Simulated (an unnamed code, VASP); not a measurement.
# Te2MoPtSeS (1T-PtSSe under 2H-MoTe2, AC): VASP beside the unnamed code, part 2 of 2

One calculation is typed for both programs; each brings its own data sets. How far apart do they land? Of the first pair: The structure shown is the start of the unnamed-code relaxation below; VASP solves that cell, so the two are compared at the walk's first step.

VASP 6.6.1 and the unnamed code.

So far: The starting structure; the unnamed code: relaxation, PBE with D3(BJ); VASP: single point, PBE with D3(BJ), start cell, pair 1.

### Step 3. VASP: single point, PBE with D3(BJ), start cell, pair 1 (continued)

Level of this step: PBE with D3(BJ), no spin polarisation; plane waves and PAW (Se, Pt, S, Te, Mo_sv) (VASP).

Numbers of over 12 decimals in the logs are rounded to 6 here.

From OUTCAR (step 3):

```text
ion  position               nearest neighbor table
   1  0.667  0.333  0.408-   2 2.42   2 2.42   2 2.42
   2  0.000  0.000  0.433-   3 2.27   3 2.27   3 2.27   1 2.42   1 2.42   1 2.42
   3  0.333  0.667  0.451-   2 2.27   2 2.27   2 2.27
   4  0.000  0.000  0.515-   6 2.81   6 2.81   6 2.81
   5  0.000  0.000  0.592-   6 2.81   6 2.81   6 2.81
   6  0.667  0.333  0.554-   4 2.81   5 2.81   4 2.81   5 2.81   4 2.81   5 2.81

  LATTYP: Found a hexagonal cell.
 ALAT       =     3.6050000000
 C/A-ratio  =    13.6051345354

 Subroutine GETGRP returns: Found  6 space group operations
 (whereof  6 operations were pure point group operations)

The static configuration has the point symmetry C_3v.

 Found     19 irreducible k-points:

   k-points           NKPTS =     19   k-points in BZ     NKDIM =     19   number of bands    NBANDS=     30

   dimension x,y,z NGX =    24 NGY =   24 NGZ =  320
   dimension x,y,z NGXF=    48 NGYF=   48 NGZF=  640

   ENCUT  =  400.0 eV  29.40 Ry    5.42 a.u.   5.88  5.88 79.98*2*pi/ulx,y,z

   NELECT =      48.0000    total number of electrons

 k-points in reciprocal lattice and weights: Automatic mesh
   0.00000000  0.00000000  0.00000000       0.007
   0.08333333  0.00000000  0.00000000       0.042
   0.16666667  0.00000000  0.00000000       0.042
   0.25000000  0.00000000  0.00000000       0.042
   0.33333333  0.00000000  0.00000000       0.042
   0.41666667  0.00000000  0.00000000       0.042
   0.50000000  0.00000000  0.00000000       0.021
   0.08333333  0.08333333  0.00000000       0.042
   0.16666667  0.08333333  0.00000000       0.083
[...]
0.33333333  0.25000000  0.00000000       0.083
   0.33333333  0.33333333  0.00000000       0.014

 dipolmoment           0.000000      0.000000      0.039079 electrons x Angstroem

 average (electrostatic) potential at core
       1 -61.1438       2 -77.5392       3 -94.4329       4 -95.7497       5 -95.7589
       6 -83.1761

 E-fermi :  -1.4172

 k-point     1 :       0.0000    0.0000    0.0000
  band No.  band energies     occupation
    ...
     20      -2.9740      2.00000
     21      -2.7529      2.00000
     22      -2.3156      2.00000
     23      -2.3156      2.00000
     24      -1.8979      1.99987
     25       0.7971      0.00000
     26       0.7971      0.00000
     27       1.2149      0.00000
     28       1.2149      0.00000
     29       1.3848      0.00000
    ...

 k-point     2 :       0.0833    0.0000    0.0000
  band No.  band energies     occupation
    ...
     20      -2.9044      2.00000
     21      -2.6932      2.00000
     22      -2.4331      2.00000
     23      -2.2503      2.00000
     24      -1.8520      1.99967
     25       0.2090      0.00000
     26       0.6127      0.00000
     27       0.8447      0.00000
     28       0.9240      0.00000
     29       1.2115      0.00000
    ...

 k-point     3 :       0.1667    0.0000    0.0000
  band No.  band energies     occupation
    ...
     20      -2.7659      2.00000
     21      -2.7224      2.00000
     22      -2.7088      2.00000
     23      -2.2845      2.00000
     24      -1.9134      1.99990
     25      -0.7554      0.00000
     26       0.1876      0.00000
     27       0.3075      0.00000
     28       0.4380      0.00000
     29       0.8052      0.00000
    ...

 Edisp (eV)   -2.41842

  Total       4.59811     4.59811     1.32074     0.00000     0.00000     0.00000
  in kB      13.34568    13.34568     3.83335     0.00000     0.00000     0.00000
  external pressure =       10.17 kB  Pullay stress =        0.00 kB

  energy-cutoff  :      400.00
  volume of cell :      552.01
      direct lattice vectors                 reciprocal lattice vectors
     3.605000000  0.000000000  0.000000000     0.277392510  0.160152619  0.000000000
    -1.802500000  3.122022000  0.000000000     0.000000000  0.320305238  0.000000000
     0.000000000  0.000000000 49.046510000     0.000000000  0.000000000  0.020388811

 POSITION                                       TOTAL-FORCE (eV/Angst)
 -----------------------------------------------------------------------------------
      1.80250      1.04067     20.00000        -0.000000      0.000000     -2.293232
      0.00000      0.00000     21.22798         0.000000      0.000000     -1.855703
     -0.00000      2.08135     22.12241        -0.000000      0.000000      4.189097
      0.00000      0.00000     25.27241         0.000000      0.000000      1.233058
      0.00000      0.00000     29.04651         0.000000      0.000000     -1.253236
      1.80250      1.04067     27.15946         0.000000     -0.000000     -0.019986
 -----------------------------------------------------------------------------------
    total drift:                               -0.000001      0.000007     -0.006160

  FREE ENERGIE OF THE ION-ELECTRON SYSTEM (eV)
  ---------------------------------------------------
  free  energy   TOTEN  =       -34.2156528848 eV

  energy  without entropy=      -34.2137976223  energy(sigma->0) =      -34.21472525

 vacuum level on the upper side and lower side of the slab         3.245         2.614

 total charge
# of ion       s       p       d       tot
------------------------------------------
    1        1.484   2.328   0.081   3.893
    2        0.765   0.952   8.134   9.852
    3        1.350   2.360   0.000   3.711
    4        1.389   1.933   0.050   3.373
    5        1.385   1.942   0.048   3.375
    6        2.233   6.118   3.859  12.210
--------------------------------------------------
tot          8.607  15.634  12.173  36.414

[... 3 further parts left out ...]
```

This run has no spin polarisation, so a moment on Mo, if there is one, isn't seen.

### Step 4. Side by side

Known differences besides the potentials themselves: the unnamed code cuts the interaction across the vacuum, VASP repeats the sheet with a dipole correction (LDIPOL); the data sets hold 86 valence electrons in the unnamed code (on its default PAW (the set named soft_2) files) and 48 in VASP; the cutoff is 420 eV in the unnamed code and 400 eV in VASP. Total energies have different zeros and are not compared.

Forces (eV/Å; atoms numbered as in POSCAR):

```
atom       unnamed x, y, z          VASP x, y, z
 Se1  0.000, 0.000, -2.297  0.000, 0.000, -2.293
 Pt2  0.000, 0.000, -1.885  0.000, 0.000, -1.856
  S3   0.000, 0.000, 4.222   0.000, 0.000, 4.189
 Te4   0.000, 0.000, 1.246   0.000, 0.000, 1.233
 Te5  0.000, 0.000, -1.258  0.000, 0.000, -1.253
 Mo6  0.000, 0.000, -0.027  0.000, 0.000, -0.020
```

The forces differ by 11 meV/Å r.m.s., which is 0.9 % of the r.m.s. force of 1.277 eV/Å (both taken over all components). VASP's last cycles still show a density residual of 3e-02, so its state may not be settled. Where the cell holds vacuum, a pressure given here is an average over it and none of the material.

### Step 5. The unnamed code: relaxation, PBE with D3(BJ)

This run makes the geometry at which the two programs are then compared.

The structure compared here is the end of the unnamed-code relaxation.

This is the run of step 2 again, met here at its other cell.

### Step 6. VASP: single point, PBE with D3(BJ), relaxed cell, pair 2

The same cell, functional, mesh and smearing now go to VASP, with its own data sets.

The input, INCAR:

```
SYSTEM = Te2MoPtSeS
PREC = Accurate
ENCUT = 400
EDIFF = 1E-06
NELM = 120
ISMEAR = -1
SIGMA = 0.05
LREAL = .FALSE.
ALGO = Normal
GGA = PE
IVDW = 12
NBANDS = 30
LASPH = .TRUE.
LORBIT = 11
LWAVE = .FALSE.
LCHARG = .FALSE.
ISIF = 2
LDIPOL = .TRUE.
IDIPOL = 3
DIPOL = 0.5 0.5 0.492
LVHAR = .TRUE.
GGA_COMPAT = .FALSE.
EFERMI = MIDGAP
NELMDL = -8
KPAR = 2
```

The input, POSCAR:

```
Te2MoPtSeS
1.0
    3.5661945079      0.0000000000      0.0000000000
   -1.7830972539      3.0884150387      0.0000000000
    0.0000000000      0.0000000000     49.0465102773
Se Pt S Te Mo
1 1 1 2 1
Direct
    0.6666666667      0.3333333333      0.4035303181
    0.0000000000      0.0000000000      0.4319550319
    0.3333333333      0.6666666667      0.4573394171
    0.0000000000      0.0000000000      0.5168489715
    0.0000000000      0.0000000000      0.5898934595
    0.6666666667      0.3333333333      0.5533190352
```

The input, KPOINTS:

```
Automatic mesh
0
Gamma
12 12 1
0 0 0
```

Potentials, in the order of the species: Se, Pt, S, Te and Mo_sv (PBE family, release 64).

The run is started by

```sh
mpirun -np 2 vasp_std
```

Output:

```text
[... set-up lines as in an earlier step ...]
 entering main loop
       N       E                     dE             d eps       ncg     rms          rms(c)
DAV:   1     0.317965461549E+03    0.31797E+03   -0.17315E+04  1444   0.960E+02
DAV:   2     0.325149377862E+01   -0.31471E+03   -0.30443E+03  1656   0.210E+02
DAV:   3    -0.331554120001E+02   -0.36407E+02   -0.35582E+02  1418   0.717E+01
DAV:   4    -0.344689208036E+02   -0.13135E+01   -0.12889E+01  1668   0.140E+01
[...]
DAV:  27    -0.327309363108E+02   -0.34611E-05   -0.36106E-08   690   0.480E-04    0.285E-04
DAV:  28    -0.327309387527E+02   -0.24418E-05   -0.12925E-07   794   0.535E-04    0.204E-04
DAV:  29    -0.327309393734E+02   -0.62073E-06   -0.10854E-08   618   0.284E-04
   1 F= -.35203659E+02 E0= -.35203143E+02  d E =-.103325E-02
```

Hardware: 2 MPI ranks of AMD EPYC 7R43 (Zen 3), shared host.

OUTCAR, selected parts (step 6):

```text
 Edisp (eV)   -2.47272

  Total      -0.16428    -0.16428    -0.11626    -0.00000     0.00000    -0.00000
  in kB      -0.48725    -0.48725    -0.34482    -0.00000     0.00000    -0.00000
  external pressure =       -0.44 kB  Pullay stress =        0.00 kB

 POSITION                                       TOTAL-FORCE (eV/Angst)
 -----------------------------------------------------------------------------------
      1.78310      1.02947     19.79175         0.000000     -0.000000      0.002536
      0.00000      0.00000     21.18589        -0.000000     -0.000000      0.025066
     -0.00000      2.05894     22.43090        -0.000000     -0.000000     -0.028925
      0.00000      0.00000     25.34964         0.000000     -0.000000     -0.014328
      0.00000      0.00000     28.93222        -0.000000     -0.000000      0.014223
      1.78310      1.02947     27.13837        -0.000000      0.000000      0.001429
 -----------------------------------------------------------------------------------
    total drift:                               -0.000000      0.000000      0.000875

  FREE ENERGIE OF THE ION-ELECTRON SYSTEM (eV)
  ---------------------------------------------------
  free  energy   TOTEN  =       -35.2036592839 eV

  energy  without entropy=      -35.2026260318  energy(sigma->0) =      -35.20314266

[... 1 part as in an earlier step ...]

[... 2 further parts left out ...]
[key lines of the parts left out:]
E-fermi :  -1.4947
```

### Step 7. Differences

What differs besides the data sets and the points named for the pairs above, as far as they apply: the data sets hold 86 valence electrons in the unnamed code (on its default PAW (the set named soft_2) files) and 48 in VASP. Total energies have different zeros and are not compared.

Compared:

```
              quantity  unnamed  VASP  difference
gap on the k mesh (eV)   0.415  0.421      -0.006
```

The largest component of a force difference here is 32 meV/Å. A gap on the mesh is an upper bound, since the band edges may lie between its points; neither run holds spin-orbit coupling, which can move the band edges of a compound of Pt. Where the cell holds vacuum, a pressure given here is an average over it and none of the material.

### Step 8. Summary of results

- r.m.s. force difference (single point, PBE with D3(BJ), start cell, pair 1): 0.87 % of the r.m.s. force
- difference in gap on the k mesh (single point, PBE with D3(BJ), relaxed cell, pair 2): -0.0057 eV
- r.m.s. force difference (single point, PBE with D3(BJ), relaxed cell, pair 2): 11 meV/Å

In words: The r.m.s. force difference is 11 meV/Å (single point, PBE with D3(BJ), relaxed cell, pair 2), within the 12 meV/Å picked in this series as the mark of a large difference. The data sets hold unlike numbers of valence electrons (86 in the unnamed code and 48 in VASP), so part of the differences may come from the potentials. How closely two codes agree says nothing of how well the functional describes the real material.

[Lines on the potential files, build, host, timing and source positions are cut from VASP's logs without a mark.]

[Logs are printed without paths, hosts, clocks, repeated set-up lines and the standing remarks that a program may print on its own settings, such as how far it seeks lower states.]

[Hosts, paths, dates, database ids (printed as entryN), source tags and the programs' standing remarks are cut or masked in the printed files.]

[VASP runs that did not converge can be left out without a line of their own.]
